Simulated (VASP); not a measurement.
Data:

```
CELL_PARAMETERS angstrom
      1.57847    -2.73400     0.00000
      1.57847     2.73400     0.00000
      0.00000     0.00000     5.01256
ATOMIC_POSITIONS crystal
  Y  0.33333 0.66667 0.25000
  Y  0.66667 0.33333 0.75000
```

All values below come from PBE GGA, VASP's PBE PAW potentials (set 64) (plane waves; VASP). Run with 500 eV cut-off, 13×13×7 Γ-centred mesh, first-order Methfessel-Paxton smearing of 0.10 eV, potentials Y_sv.

Q: The ions, cell shape and volume at an external pressure of 30.0 GPa are relaxed. Predict the relaxed structure.

A: 
```
CELL_PARAMETERS angstrom
      1.57359    -2.72555     0.00000
      1.57359     2.72555     0.00000
      0.00000     0.00000     5.05097
ATOMIC_POSITIONS crystal
  Y  0.33333 0.66667 0.25000
  Y  0.66667 0.33333 0.75000
```
Space group P6_3/mmc (194), at a tolerance of 0.03 Å.

Q: How do energy and volume change from the first to the last step?

A: The energy (σ→0) changes by -6.2 meV/atom and the volume by +0.1 %, in 4 ionic steps.

The crystal is yttrium held in the hcp structure, its phase at ambient pressure. At 30 GPa real yttrium has already changed to another close-packed stacking, so this cell is a hypothetical one. This run relaxes it under an external pressure of 30 GPa. Symmetry was kept, so distortions that lower it aren't found.
